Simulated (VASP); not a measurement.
Output of a VASP run:

OSZICAR:
```
       N       E                     dE             d eps       ncg     rms          rms(c)
DAV:   1    -0.474191585916E+02   -0.47419E+02   -0.87224E-03  3192   0.375E-01    0.213E-01
DAV:   2    -0.474494876284E+02   -0.30329E-01   -0.25034E-01  3048   0.203E+00    0.106E+00
DAV:   3    -0.474171106131E+02    0.32377E-01   -0.16183E-01  3080   0.152E+00    0.630E-02
DAV:   4    -0.474175848752E+02   -0.47426E-03   -0.48696E-03  3152   0.306E-01    0.116E-02
DAV:   5    -0.474176136891E+02   -0.28814E-04   -0.30058E-04  2872   0.669E-02    0.910E-03
DAV:   6    -0.474176156866E+02   -0.19975E-05   -0.34119E-05  2160   0.261E-02    0.534E-03
DAV:   7    -0.474176162319E+02   -0.54532E-06   -0.49374E-06  1896   0.126E-02
   1 F= -.47417616E+02 E0= -.47418870E+02  d E =0.376242E-02
```

OUTCAR:
```
------------------------ aborting loop because EDIFF is reached ----------------------------------------
  FORCE on cell =-STRESS in cart. coord.  units (eV):
  Direction    XX          YY          ZZ          XY          YZ          ZX
  --------------------------------------------------------------------------------------
  Total       -2.6431870     -0.4359554     -0.5608028      0.0000000      0.0000000      0.0000000
  in kB       -9.3271886     -1.5383848     -1.9789419      0.0000000      0.0000000      0.0000000
  external PRESSURE =      -4.2815051 kB  Pullay stress =       0.0000000 kB
  volume of cell :      454.03
      direct lattice vectors                 reciprocal lattice vectors
     5.159314923  0.000000000  0.000000000     0.193824183  0.000000000  0.000000000
     0.000000000  3.317540543  0.000000000     0.000000000  0.301428117  0.000000000
     0.000000000  0.000000000 26.526468854     0.000000000  0.000000000  0.037698195
 POSITION                                       TOTAL-FORCE (eV/Angst)
 -----------------------------------------------------------------------------------
      1.28983      1.65877      9.54476        -0.000000      0.000000      0.008871
      3.86949      0.00000      8.52560        -0.000000      0.000000      0.027834
      1.28983      0.00000     12.29895         0.000000      0.000000     -0.008579
      3.86949      1.65877     11.26566        -0.000000      0.000000      0.026888
      1.28983      1.65877     15.26081         0.000000     -0.000000     -0.026888
      3.86949      0.00000     14.22752         0.000000     -0.000000      0.008579
      1.28983      0.00000     18.00087        -0.000000      0.000000     -0.027834
      3.86949      1.65877     16.98171         0.000000      0.000000     -0.008871
 -----------------------------------------------------------------------------------
    total drift:                                0.000000      0.000000     -0.000000
  FREE ENERGIE OF THE ION-ELECTRON SYSTEM (eV)
  ---------------------------------------------------
  free  energy   TOTEN  =       -47.4176162319 eV

  energy  without entropy=      -47.4213786538  energy(sigma->0) =      -47.41887037

 total charge

# of ion       s       p       d       tot
------------------------------------------
    1        2.284   6.087   1.009   9.379
    2        2.288   6.051   1.002   9.340
    3        2.273   6.102   1.002   9.377
    4        2.275   6.106   1.017   9.398
    5        2.275   6.106   1.017   9.398
    6        2.273   6.102   1.002   9.377
    7        2.288   6.051   1.002   9.340
    8        2.284   6.087   1.009   9.379
--------------------------------------------------
tot         18.240  48.690   8.060  74.989
```
(Selected blocks of OUTCAR.)

POSCAR:
```
Sc(100) slab
1
    5.1593149233     0.0000000000     0.0000000000
    0.0000000000     3.3175405433     0.0000000000
    0.0000000000     0.0000000000    26.5264688541
Sc
8
Direct
  0.2500000000   0.5000000000   0.3598201051
  0.7500000000   0.0000000000   0.3213996339
  0.2500000000   0.0000000000   0.4636483133
  0.7500000000   0.5000000000   0.4246950999
  0.2500000000   0.5000000000   0.5753049001
  0.7500000000   1.0000000000   0.5363516867
  0.2500000000   0.0000000000   0.6786003661
  0.7500000000   0.5000000000   0.6401798949
```

Problem. Reconstruct the remaining input files.

Solution. One answer among several that fit: the input of the run itself, PBE GGA, plane waves, VASP's PBE PAW potentials (set 64).

**INCAR**
```
ALGO = Normal
DIPOL = 0.5 0.5 0.5
EDIFF = 1E-6
ENCUT = 400
GGA = PE
IDIPOL = 3
ISMEAR = 1
LASPH = .TRUE.
LCHARG = .FALSE.
LDIPOL = .TRUE.
LMAXMIX = 4
LORBIT = 11
LREAL = .FALSE.
LVHAR = .TRUE.
LWAVE = .FALSE.
NELM = 100
NELMIN = 4
PREC = Normal
SIGMA = 0.1
SYSTEM = Sc(100) slab
```

KPOINTS:
```
K-points
0
gamma
6 8 1
```

POTCAR, in this order: Sc_sv (PBE.64 set). Program: vasp_std. Read from the step before: WAVECAR.

The cell is a thin slab with vacuum, built from Sc (hcp): (100) face.
